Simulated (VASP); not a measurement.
Computed with optB86b-vdW, VASP's PBE PAW potentials (set 64) (plane waves; VASP).

VASP ran on this input.

### INCAR
```
SYSTEM = GaSb
PREC = Accurate
ENCUT = 520
EDIFF = 1E-7
NELM = 100
ALGO = Normal
LREAL = .FALSE.
LASPH = .TRUE.
ISMEAR = -5
GGA = MK
PARAM1 = 0.1234
PARAM2 = 1.0
LUSE_VDW = .TRUE.
AGGAC = 0.0
LMAXMIX = 4
LWAVE = .FALSE.
LCHARG = .TRUE.
LORBIT = 11
NEDOS = 601
ISIF = 2
```

File KPOINTS:
```
Automatic mesh
0
Gamma
12 12 12
0 0 0
```

**POSCAR**
```
GaSb
1
    0.0000000000     3.0833079207     3.0833079207
    3.0833079207     0.0000000000     3.0833079207
    3.0833079207     3.0833079207     0.0000000000
Ga Sb
1 1
Direct
  0.0000000000   0.0000000000   0.0000000000
  0.2500000000   0.2500000000   0.2500000000
```

POTCAR, in this order: Ga_d Sb (PBE.64 set). Program: vasp_std.

The run wrote:

OSZICAR:
```
       N       E                     dE             d eps       ncg     rms          rms(c)
DAV:   1     0.842818287580E+02    0.84282E+02   -0.87734E+03  1880   0.168E+03
DAV:   2     0.368164961288E+01   -0.80600E+02   -0.78363E+02  2087   0.316E+02
DAV:   3    -0.206540755545E+01   -0.57471E+01   -0.57247E+01  2377   0.732E+01
DAV:   4    -0.216915727287E+01   -0.10375E+00   -0.10373E+00  2139   0.111E+01
DAV:   5    -0.217203039462E+01   -0.28731E-02   -0.28731E-02  2449   0.160E+00    0.290E+00
DAV:   6    -0.212621287316E+01    0.45818E-01   -0.68422E-02  2477   0.452E+00    0.173E+00
DAV:   7    -0.211108238896E+01    0.15130E-01   -0.48751E-02  2157   0.200E+00    0.303E-01
DAV:   8    -0.211171783804E+01   -0.63545E-03   -0.43299E-03  2295   0.931E-01    0.752E-02
DAV:   9    -0.211205024470E+01   -0.33241E-03   -0.51910E-04  2008   0.224E-01    0.294E-02
DAV:  10    -0.211208525588E+01   -0.35011E-04   -0.40670E-05  2232   0.452E-02    0.781E-03
DAV:  11    -0.211209668705E+01   -0.11431E-04   -0.14975E-05  1927   0.345E-02    0.468E-03
DAV:  12    -0.211209733437E+01   -0.64732E-06   -0.96097E-07  2222   0.864E-03    0.858E-04
DAV:  13    -0.211209721348E+01    0.12089E-06   -0.57081E-08  1469   0.260E-03    0.284E-04
DAV:  14    -0.211209725558E+01   -0.42099E-07   -0.10898E-08  1036   0.128E-03
   1 F= -.21120973E+01 E0= -.21120973E+01  d E =0.000000E+00
```

File OUTCAR:
```
------------------------ aborting loop because EDIFF is reached ----------------------------------------
  FORCE on cell =-STRESS in cart. coord.  units (eV):
  Direction    XX          YY          ZZ          XY          YZ          ZX
  --------------------------------------------------------------------------------------
  Total       -0.0172183     -0.0172183     -0.0172183      0.0000000      0.0000000     -0.0000000
  in kB       -0.4705655     -0.4705655     -0.4705655      0.0000000      0.0000000     -0.0000000
  external PRESSURE =      -0.4705655 kB  Pullay stress =       0.0000000 kB
  volume of cell :       58.62
      direct lattice vectors                 reciprocal lattice vectors
     0.000000000  3.083307921  3.083307921    -0.162163499  0.162163499  0.162163499
     3.083307921  0.000000000  3.083307921     0.162163499 -0.162163499  0.162163499
     3.083307921  3.083307921  0.000000000     0.162163499  0.162163499 -0.162163499
  FREE ENERGIE OF THE ION-ELECTRON SYSTEM (eV)
  ---------------------------------------------------
  free  energy   TOTEN  =        -2.1120972556 eV

  energy  without entropy=       -2.1120972556  energy(sigma->0) =       -2.11209726

 total charge

# of ion       s       p       d       tot
------------------------------------------
    1        0.917   0.743   9.960  11.621
    2        1.137   1.322   0.026   2.484
--------------------------------------------------
tot          2.054   2.065   9.986  14.105
```
(Selected blocks of OUTCAR.)

For a metal the tetrahedron method with Blöchl corrections gives inexact stress and forces.

The compound is GaSb in the zinc blende structure. It was relaxed first.
